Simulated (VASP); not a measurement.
Level of theory: PBE GGA, VASP's PBE PAW potentials (set 64) (plane waves; VASP).

Input for VASP

### INCAR
```
SYSTEM = MoSi2
PREC = Accurate
ENCUT = 480
EDIFF = 1E-7
NELM = 100
ALGO = Normal
LREAL = .FALSE.
LASPH = .TRUE.
ISMEAR = 1
SIGMA = 0.1
GGA = PE
LMAXMIX = 4
LWAVE = .FALSE.
LCHARG = .FALSE.
ISIF = 2
IBRION = 2
NSW = 30
EDIFFG = -0.01
```

**KPOINTS**
```
Regular mesh
0
G
12 12 12
```

POSCAR:
```
MoSi2
1
   -1.6671769856     1.6081683245     3.9580332629
    1.5491596634    -1.6081683245     3.9097882131
    1.6671769856     1.6081683245    -3.9580332629
Si Mo
2 1
Direct
  0.6649019934   0.6649019934   0.0000000000
  0.3350980066   0.3350980066   0.0000000000
  0.0000000000   0.0000000000   0.0000000000
```

POTCAR, in this order: Si Mo_sv (PBE.64 set). Program: vasp_std.

**Question.** What will the output report for the number of irreducible k-points (NKPTS), number of bands (NBANDS), largest plane-wave count, number of space-group operations, FFT grid (NGX, NGY, NGZ)?

**Answer.** 
- number of irreducible k-points (NKPTS) = 476
- number of bands (NBANDS) = 15
- largest plane-wave count = 985
- number of space-group operations = 4
- FFT grid (NGX, NGY, NGZ) = 36 × 32 × 36

The compound is MoSi2 in the MoSi2 type structure. This cell was strained or had an atom moved on purpose. Symmetry was kept, so distortions that lower it aren't found.
